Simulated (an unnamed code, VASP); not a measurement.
## Two plane-wave programs on ZrWN (an interface model)

```xyz
12
Lattice="3.2193 0.0000 0.0000 0.0000 3.2193 0.0000 0.0000 0.0000 25.7804" Properties=species:S:1:pos:R:3 pbc="T T T"
Zr    0.0000    0.0000    6.0000
Zr    1.6097    1.6097    8.2268
Zr    0.0000    0.0000   10.4839
Zr    1.6097    1.6097   12.8360
N     1.6097    1.6097    6.0000
N     0.0000    0.0000    8.1630
N     1.6097    1.6097   10.5268
N     0.0000    0.0000   12.6689
W     0.0000    0.0000   14.7853
W     1.6097    1.6097   16.1898
W     3.2193    0.0000   17.8697
W     1.6097    1.6097   19.1808
```

The cell was built by a generator and needn't be a form met in nature.

Alike in both runs: functional PBEsol; k mesh 7 × 7 × 1; occupations methfessel-paxton of order 1, width 0.1 eV; no spin polarisation.

The unnamed code relaxed the structure, and its values are those at the end. VASP's run is a single point on that final structure, the one shown.

```csv
,VASP,unnamed code
version,VASP 6.6.1,unnamed code
potentials or method,"VASP PAW PBE potentials, release 64 (Zr_sv, N, W_sv)","scalar-relativistic, plane waves, PAW"
plane-wave cutoff (eV),520,420
valence electrons in the cell,124,124
```

```csv
,VASP,unnamed code,unnamed code less VASP
gap on the k mesh at the Fermi level (eV),none,none,-
rms of the force components (eV/Å),0.307,0.309,+0.0016
```

A gap of «none» marks a metal or a gap that the smearing closes. The functional is the same, so the differences come from potentials, cutoffs and numerics. The unnamed code warned: «pseudo_functional_mismatch».

Caveats: the PAW data sets were made with another functional, which shifts forces and pressure a little (VASP). The runs have no spin-orbit coupling, so splittings on W are missing.

Time and hardware:

- unnamed code: 35 s of wall time on 4 threads of an Intel Xeon Platinum 8259CL (Skylake/Cascade Lake), started by `dft run input.yaml --threads 4 --pin off --max-ram 10240MiB --backend cpu --events-out ev --progress --plain --runs-dir out`.

Each time is that of a single run on a shared host, so it is rough. The unnamed code's time covers its whole relaxation, of 6 steps. The unnamed code was a development build. These times show the scale of the cost.
